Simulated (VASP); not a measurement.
Level of theory: RPBE GGA, VASP's PBE PAW potentials (set 64) (plane waves; VASP). For the first row: Numerical set-up: 520 eV cut-off, 7×7×7 Γ-centred mesh, Gaussian smearing of 0.050 eV, potentials Na_pv I.

```tsv
system	energy (eV/atom)
NaI (rock salt)	-2.5285
Na atom	-0.1756
I atom	-0.2525
```

Atoms are spin-polarised in a large box without symmetry, with the spin fixed by Hund's rule, and may not be in the lowest state of each functional; no zero-point energy is added.  Spin-orbit coupling is left out, which shifts such energies by up to tenths of an eV for the heavy elements here.

What is the cohesive energy per atom of NaI?

The references average (1×(-0.1756) + 1×(-0.2525))/2 = -0.2141 eV, so the cohesive energy is -0.2141 − (-2.5285) = 2.314 eV/atom.
